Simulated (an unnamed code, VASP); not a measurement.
# Ga8Sb7As (random alloy of the zinc-blende GaAs-GaSb line, x = 0.875): VASP beside the unnamed code, part 2 of 2

Wanted: the spread between two codes on one cell, functional and k mesh. Of the first pair: The structure shown is the start of the unnamed-code relaxation below; VASP solves that cell, so the two are compared at the walk's first step.

VASP 6.6.1 and the unnamed code.

So far: The starting structure; the unnamed code: relaxation, PBE.

### Step 3. VASP: single point, PBE, start cell, pair 1

Level of this step: PBE; plane waves and PAW (Ga_d, Sb, As) (VASP).

The same cell, functional, mesh and smearing now go to VASP, with its own data sets.

Lines of VASP's logs that name or quote its potential files are left out.

Contents of INCAR:

```
SYSTEM = Ga8Sb7As
PREC = Accurate
ENCUT = 400
EDIFF = 1E-06
NELM = 120
ISMEAR = -1
SIGMA = 0.1
LREAL = Auto
ALGO = Normal
GGA = PE
NBANDS = 336
LORBIT = 11
LWAVE = .FALSE.
LCHARG = .FALSE.
ISIF = 2
LASPH = .TRUE.
GGA_COMPAT = .FALSE.
KPAR = 8
```

Contents of POSCAR:

```
Ga8Sb7As
1.0
   12.3050000000      0.0000000000      0.0000000000
    0.0000000000     12.3050000000      0.0000000000
    0.0000000000      0.0000000000     12.3050000000
Ga Sb As
32 28 4
Direct
    0.0026412028      0.9990085331      0.9991385616
    0.0028362454      0.2487606664      0.2505160504
    0.2494839496      0.9993823649      0.2518407152
    0.2500690776      0.2509467696      0.9982121089
    0.0014628200      0.9988866315      0.4997968306
    0.9988785047      0.2493620479      0.7488825681
    0.2481836652      0.0003819586      0.7527021536
    0.2487931735      0.2527509143      0.5000812678
    0.0002031694      0.5009995937      0.0004876067
    0.9996586753      0.7509467696      0.2513612353
    0.2487687932      0.5020398212      0.2508329947
    0.2518407152      0.7524664770      0.0035514019
    0.0002600569      0.5014221861      0.5005119870
    0.0003738318      0.7512393336      0.7496383584
    0.2503210077      0.5001869159      0.7489069484
    0.2519463633      0.7502966274      0.4993904917
    0.4994392523      0.0000731410      0.9989922796
    0.5006582690      0.2509630232      0.2482161723
    0.7495733442      0.0000487607      0.2477691995
    0.7505729378      0.2478667208      0.9999431126
    0.4999593661      0.9987403495      0.5020723283
    0.5026493295      0.2505485575      0.7480536367
    0.7479967493      0.0008939456      0.7512880943
    0.7512962210      0.2500772044      0.4996993092
    0.5008614384      0.5002194230      0.0001300284
    0.4994961398      0.7460381959      0.2516863064
    0.7497765136      0.4998130841      0.2500284437
    0.7504022755      0.7495164567      0.0007964242
    0.5035595286      0.4969199512      0.4989516457
    0.5000731410      0.7496302316      0.7521576595
    0.7479317351      0.5005119870      0.7508167412
    0.7509061357      0.7503860219      0.5004632263
    0.1232588379      0.1264120276      0.1212596505
    0.3768630638      0.3764729785      0.1258187729
    0.1234782609      0.1245591223      0.6258594067
    0.1236326696      0.3739130435      0.8749776514
    0.3762129216      0.1246891508      0.8735635920
    0.3739618041      0.3753108492      0.6284112150
    0.1244290939      0.6231369362      0.1244290939
    0.1265095490      0.8754571312      0.3764404714
    0.3745225518      0.6257862657      0.3748801300
    0.3727265339      0.8726533929      0.1241771638
    0.1217066233      0.6245022349      0.6263470134
    0.1246728972      0.8753027225      0.8756684275
    0.3756115400      0.6252011377      0.8768386835
    0.3739618041      0.8756928078      0.6251279967
    0.6252824055      0.3761966680      0.3734498171
    0.8755140187      0.1263795205      0.3735960991
    0.8723689557      0.3768224299      0.1256562373
    0.6264039009      0.3747094677      0.8740186916
    0.8739861845      0.1258512800      0.8731409996
    0.8748313694      0.3764079642      0.6262169850
    0.6260138155      0.6253799269      0.1261113369
    0.6285493702      0.8757171881      0.3748394961
    0.8731816335      0.6241609102      0.3733766761
    0.8747175945      0.8766030069      0.1253474197
    0.6264689151      0.6291101178      0.6245997562
    0.6245266152      0.8761072735      0.8744819179
    0.8770987403      0.6248191792      0.8740024380
    0.8748801300      0.8768874441      0.6255993499
    0.1245916294      0.3773831776      0.3716537993
    0.3732060138      0.1247216579      0.3735717188
    0.6261275904      0.1242665583      0.1269890289
    0.6281999187      0.1219829338      0.6270134092
```

Contents of KPOINTS:

```
Automatic mesh
0
Gamma
2 2 2
0 0 0
```

Potentials, in the order of the species: Ga_d, Sb and As (PBE family, release 64).

On the command line:

```console
> mpirun -np 8 vasp_std
```

Numbers of over 12 decimals in the logs are rounded to 6 here.

The log of the run:

```text
[banner, memory and clock lines left out]
running    8 mpi-ranks, on    1 nodes
[...]
|                                                                             |
|           W    W    AA    RRRRR   N    N  II  N    N   GGGG   !!!           |
|           W    W   A  A   R    R  NN   N  II  NN   N  G    G  !!!           |
|           W    W  A    A  R    R  N N  N  II  N N  N  G       !!!           |
|           W WW W  AAAAAA  RRRRR   N  N N  II  N  N N  G  GGG   !            |
|           WW  WW  A    A  R   R   N   NN  II  N   NN  G    G                |
|           W    W  A    A  R    R  N    N  II  N    N   GGGG   !!!           |
|                                                                             |
|     For optimal performance we recommend to set                             |
|       NCORE = 2 up to number-of-cores-per-socket                            |
|     NCORE specifies how many cores store one orbital (NPAR=cpu/NCORE).      |
|     This setting can greatly improve the performance of VASP for DFT.       |
|     The default, NCORE=1 might be grossly inefficient on modern             |
|     multi-core architectures or massively parallel machines. Do your        |
|     Unfortunately you need to use the default for GW and RPA                |
|     calculations (for HF NCORE is supported but not extensively tested      |
|     yet).                                                                   |
|                                                                             |

 LDA part: xc-table for (Slater+PW92), standard interpolation
 POSCAR, INCAR and KPOINTS ok, starting setup
[...]
entering main loop
       N       E                     dE             d eps       ncg     rms          rms(c)
DAV:   1     0.569478567476E+04    0.56948E+04   -0.19843E+05  5440   0.185E+03
DAV:   2     0.856886061136E+03   -0.48379E+04   -0.47422E+04  6016   0.513E+02
DAV:   3    -0.104801293809E+03   -0.96169E+03   -0.87068E+03  6080   0.182E+02
DAV:   4    -0.233690858672E+03   -0.12889E+03   -0.12522E+03  6696   0.574E+01
[...]
DAV:  16    -0.237653789360E+03   -0.25463E-05   -0.13962E-05  5200   0.133E-02    0.520E-03
DAV:  17    -0.237653791228E+03   -0.18675E-05   -0.25376E-06  4192   0.213E-02    0.150E-03
DAV:  18    -0.237653791819E+03   -0.59106E-06   -0.11557E-06  3368   0.579E-03
   1 F= -.23765379E+03 E0= -.23759337E+03  d E =-.120843E+00
```

Parts of OUTCAR (step 3):

```text
  Total        4.0040621      3.7110219      3.9954189      0.8552014      1.2924300     -1.1850949
  in kB        3.4432339      3.1912384      3.4358014      0.7354178      1.1114061     -1.0191048
  external PRESSURE =       3.3567579 kB  Pullay stress =       0.0000000 kB

 POSITION                                       TOTAL-FORCE (eV/Angst)
 -----------------------------------------------------------------------------------
      0.03250     12.29280     12.29440        -0.445170      0.122160     -0.054428
      0.03490      3.06100      3.08260         0.187450      0.749741      0.260003
      3.06990     12.29740      3.09890         0.411202      0.634413      0.113626
      3.07710      3.08790     12.28300         0.192698      0.025611      0.087330
      0.01800     12.29130      6.15000        -0.198494      0.154826     -0.024788
     12.29120      3.06840      9.21500         0.004826      0.111887      0.037740
      3.05390      0.00470      9.26200         0.117834     -0.001580     -0.210299
      3.06140      3.11010      6.15350        -0.040645     -0.111636     -0.949768
      0.00250      6.16480      0.00600        -0.125180     -0.209565     -0.067598
     12.30080      9.24040      3.09300         0.047762     -0.052568     -0.100743
      3.06110      6.17760      3.08650        -0.311874     -0.600410      0.364880
      3.09890      9.25910      0.04370        -0.379023     -0.403556     -0.392347
      0.00320      6.17000      6.15880         0.263655     -0.584354     -0.636717
      0.00460      9.24400      9.22430        -0.138568      0.072750      0.057758
[...]
-----------------------------------------------------------------------------------
    total drift:                               -0.007213      0.003992     -0.017934

  FREE ENERGIE OF THE ION-ELECTRON SYSTEM (eV)
  ---------------------------------------------------
  free  energy   TOTEN  =      -237.6537918190 eV

  energy  without entropy=     -237.5329483301  energy(sigma->0) =     -237.59337007

[... 2 further parts left out ...]
```

The run ends at a pressure of 0.34 GPa, with forces up to 1.1 eV/Å.

### Step 4. Side by side

Known differences besides the potentials themselves: the data sets hold 896 valence electrons in the unnamed code (on its default PAW (the set named soft_2) files) and 576 in VASP; the cutoff is 420 eV in the unnamed code and 400 eV in VASP (PREC = Accurate, projectors in real space). Total energies have different zeros and are not compared.

Forces on 10 of the 64 atoms, those with the largest forces and the largest differences (eV/Å; atoms numbered as in POSCAR):

```
atom         unnamed x, y, z            VASP x, y, z
 Ga8  -0.041, -0.109, -0.948  -0.041, -0.112, -0.950
Ga13   0.265, -0.579, -0.632   0.264, -0.584, -0.637
Ga17     0.412, 0.393, 0.640     0.416, 0.393, 0.647
Ga18   -0.026, -1.067, 0.130   -0.026, -1.072, 0.135
Ga21    0.113, 0.982, -0.200    0.114, 0.988, -0.205
Ga22   0.427, -0.636, -0.356   0.426, -0.639, -0.354
Sb42     0.551, 0.427, 0.482     0.554, 0.429, 0.486
Sb54  -0.416, -0.039, -0.042  -0.424, -0.047, -0.042
As62     0.180, 0.108, 0.130     0.184, 0.112, 0.138
As63   -0.153, 0.018, -0.209   -0.165, 0.025, -0.213
```

The forces differ by 3.3 meV/Å r.m.s., which is 1.1 % of the r.m.s. force of 0.286 eV/Å (both taken over all components).

### Step 5. The unnamed code: relaxation, PBE

This run makes the geometry at which the two programs are then compared. The cell compared in this pair holds 1869.88 Å³, against 1863.14 Å³ for the pair before.

The structure compared here is the end of the unnamed-code relaxation.

This is the run of step 2 again, met here at its other cell.

### Step 6. VASP: single point, PBE, relaxed cell, pair 2

The same cell, functional, mesh and smearing now go to VASP, with its own data sets.

INCAR, as its differences from that of step 3:

```diff
@@ -2,3 +2,3 @@
 PREC = Accurate
-ENCUT = 400
+ENCUT = 500
 EDIFF = 1E-06
```

Contents of POSCAR:

```
Ga8Sb7As
1.0
   12.3181430000      0.0019420000     -0.0008230000
    0.0019420000     12.3222660000      0.0012670000
   -0.0008230000      0.0012670000     12.3190720000
Ga Sb As
32 28 4
Direct
    0.9998800000      0.0011600000      0.0007600000
    0.0059900000      0.2564800000      0.2573300000
    0.2579400000      0.0073900000      0.2576400000
    0.2516200000      0.2502200000      0.9993700000
    0.9992400000      0.0003300000      0.4989600000
    0.9992500000      0.2498600000      0.7498000000
    0.2507800000      0.0013200000      0.7501500000
    0.2517300000      0.2502800000      0.4869600000
    0.9991700000      0.4989800000      0.0004900000
    0.9999900000      0.7519600000      0.2501400000
    0.2444000000      0.4926200000      0.2563200000
    0.2513300000      0.7512400000      0.0025100000
    0.0069500000      0.4916900000      0.4936700000
    0.9994200000      0.7499200000      0.7488200000
    0.2511200000      0.4982100000      0.7488400000
    0.2513400000      0.7512600000      0.5001500000
    0.5063800000      0.0065000000      0.0067400000
    0.4996000000      0.2383600000      0.2504400000
    0.7439600000      0.0078300000      0.2440400000
    0.7434400000      0.2437600000      0.0082900000
    0.4990700000      0.0132000000      0.4995700000
    0.5056800000      0.2437800000      0.7423500000
    0.7420600000      0.0067500000      0.7426400000
    0.7440200000      0.2437900000      0.5059800000
    0.4992700000      0.4979700000      0.0007900000
    0.4993900000      0.7502000000      0.2511300000
    0.7494800000      0.4981400000      0.2512300000
    0.7504400000      0.7518100000      0.9988900000
    0.5002700000      0.4988000000      0.4993200000
    0.4998900000      0.7524600000      0.7503100000
    0.7508100000      0.4990800000      0.7501900000
    0.7503900000      0.7516400000      0.4990600000
    0.1273600000      0.1271600000      0.1287000000
    0.3751000000      0.3714200000      0.1288700000
    0.1268000000      0.1271800000      0.6211500000
    0.1250300000      0.3745000000      0.8748700000
    0.3791600000      0.1253300000      0.8749200000
    0.3754500000      0.3712900000      0.6213300000
    0.1249800000      0.6232900000      0.1272100000
    0.1273200000      0.8774600000      0.3748800000
    0.3734800000      0.6229600000      0.3751200000
    0.3772300000      0.8793900000      0.1276900000
    0.1255300000      0.6230900000      0.6227300000
    0.1252400000      0.8752700000      0.8751900000
    0.3750700000      0.6250300000      0.8751600000
    0.3768600000      0.8794800000      0.6232600000
    0.6234600000      0.3694400000      0.3751600000
    0.8732800000      0.1271400000      0.3748500000
    0.8750500000      0.3726600000      0.1273200000
    0.6250000000      0.3708700000      0.8749600000
    0.8707700000      0.1251700000      0.8750500000
    0.8747500000      0.3731000000      0.6228200000
    0.6253500000      0.6250900000      0.1249700000
    0.6232200000      0.8808900000      0.3748000000
    0.8770300000      0.6231500000      0.3752100000
    0.8730100000      0.8778500000      0.1255700000
    0.6250000000      0.6254100000      0.6248100000
    0.6248000000      0.8794500000      0.8750900000
    0.8751300000      0.6249700000      0.8750300000
    0.8731600000      0.8777000000      0.6250700000
    0.1273700000      0.3725400000      0.3750000000
    0.3773700000      0.1275400000      0.3750700000
    0.6227300000      0.1255300000      0.1273700000
    0.6229600000      0.1256000000      0.6223000000
```

KPOINTS is that of step 3.

On the command line:

```console
> mpirun -np 8 vasp_std
```

The log of the run:

```text
[banner, memory and clock lines left out]
running    8 mpi-ranks, on    1 nodes
[...]
[... a notice as in an earlier step ...]

 LDA part: xc-table for (Slater+PW92), standard interpolation
 POSCAR, INCAR and KPOINTS ok, starting setup
[...]
entering main loop
       N       E                     dE             d eps       ncg     rms          rms(c)
DAV:   1     0.639122854337E+04    0.63912E+04   -0.22158E+05  5440   0.212E+03
DAV:   2     0.114903762816E+04   -0.52422E+04   -0.51286E+04  5760   0.596E+02
DAV:   3    -0.677962927095E+02   -0.12168E+04   -0.11135E+04  6168   0.204E+02
DAV:   4    -0.232883253627E+03   -0.16509E+03   -0.16052E+03  6672   0.640E+01
[...]
DAV:  15    -0.238849760251E+03   -0.35305E-04   -0.28186E-04  8680   0.530E-02    0.519E-03
DAV:  16    -0.238849763360E+03   -0.31085E-05   -0.16105E-05  5648   0.178E-02    0.362E-03
DAV:  17    -0.238849764311E+03   -0.95084E-06   -0.26394E-06  4096   0.182E-02
   1 F= -.23884976E+03 E0= -.23878580E+03  d E =-.127932E+00
```

Hardware: 8 MPI ranks of AMD EPYC 9R14 (Zen 4), shared host.

From OUTCAR (step 6):

```text
  Total        0.5912064      0.4903362      0.6561594     -0.1341104     -0.0853619      0.0885333
  in kB        0.5065659      0.4201369      0.5622198     -0.1149104     -0.0731410      0.0758584
  external PRESSURE =       0.4963075 kB  Pullay stress =       0.0000000 kB

 POSITION                                       TOTAL-FORCE (eV/Angst)
 -----------------------------------------------------------------------------------
     12.31667      0.01624      0.00854         0.004649      0.017191      0.002371
      0.07407      3.16075      3.17039        -0.005961     -0.013119     -0.003914
      3.17714      0.09189      3.17368         0.009109      0.005464      0.005670
      3.09915      3.08503     12.31142        -0.007773     -0.008124     -0.003792
     12.30837      0.00664      6.14590        -0.004012      0.005828      0.002654
     12.30877      3.08173      9.23633         0.004648     -0.010483      0.002483
      3.08853      0.01770      9.24095        -0.000569      0.003029     -0.001919
      3.10093      3.08512      5.99901         0.001175     -0.012508      0.001632
     12.30889      6.15051      0.00585        -0.005459      0.002750      0.003836
     12.31927      9.26811      3.08162        -0.005017      0.002026     -0.004251
      3.01130      6.07099      3.15805        -0.006252     -0.004955      0.000802
      3.09738      9.25747      0.03167        -0.007657     -0.000299      0.001367
      0.08616      6.05937      6.08217        -0.002524     -0.009998     -0.005486
     12.31184      9.24360      9.22490         0.001837      0.004935      0.000360
[...]
-----------------------------------------------------------------------------------
    total drift:                                0.025767     -0.017180      0.033834

  FREE ENERGIE OF THE ION-ELECTRON SYSTEM (eV)
  ---------------------------------------------------
  free  energy   TOTEN  =      -238.8497643108 eV

  energy  without entropy=     -238.7218321214  energy(sigma->0) =     -238.78579822

[... 1 part as in an earlier step ...]

[... 1 further part left out ...]
```

The run ends at a pressure of 0.05 GPa, with forces up to 0.020 eV/Å.

### Step 7. Comparison

What differs besides the data sets and the points named for the pairs above, as far as they apply: the data sets hold 896 valence electrons in the unnamed code (on its default PAW (the set named soft_2) files) and 576 in VASP; the cutoff is 420 eV in the unnamed code and 500 eV in VASP (PREC = Accurate, projectors in real space). Total energies have different zeros and are not compared.

Compared:

```
      quantity  unnamed  VASP  difference
pressure (GPa)   -0.02  0.05       -0.07
```

The largest component of a force difference here is 14 meV/Å.

### Step 8. Results

| Item | Value |
| --- | --- |
| r.m.s. force difference (single point, PBE, start cell, pair 1) | 1.1 % of the r.m.s. force |
| difference in pressure (single point, PBE, relaxed cell, pair 2) | -0.069 GPa |

What this shows: The r.m.s. force difference is 1.1 % of the r.m.s. force (single point, PBE, start cell, pair 1), within the 3 % picked in this series as the mark of a large difference. The data sets hold unlike numbers of valence electrons (896 in the unnamed code and 576 in VASP), so part of the differences may come from the potentials. Such differences can come from data sets, numerical settings and the points named under the comparisons, not from the functional's error against experiment.

[Lines on the potential files, build, host, timing and source positions are cut from VASP's logs without a mark.]

[Logs are printed without paths, hosts, clocks, repeated set-up lines and the standing remarks that a program may print on its own settings, such as how far it seeks lower states.]

[Hosts, paths, dates, database ids (printed as entryN), source tags and the programs' standing remarks are cut or masked in the printed files.]

[VASP runs that did not converge can be left out without a line of their own.]
